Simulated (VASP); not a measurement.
A 70-atom supercell of SiC (4h) holds Si vacancy with a neighbouring C vacancy in charge state +1. It is relaxed twice, with the total moment held at 1 and at 3 μB. The numbers are results of PBE GGA, VASP's PBE PAW potentials (set 64) (plane waves; VASP), not measurements. Settings: PREC = Normal, LREAL = Auto, ISYM = 0, NELECT = 279.0, EDIFF = 1E-5, 400 eV cut-off, 1×1×1 Γ-centred mesh, Gaussian smearing of 0.050 eV, potentials Si C.

The cell is charged, with a uniform compensating background. The supercell is sampled at Γ alone, which is coarse: total energies, pressure and levels can be off, energies of defects by several tenths of an eV.

Problem. Which spin state lies lower, and by how much?

Solution. The state with 1 μB lies lower, by 0.55 eV.

The cell is a supercell with a defect, built from SiC (4h).
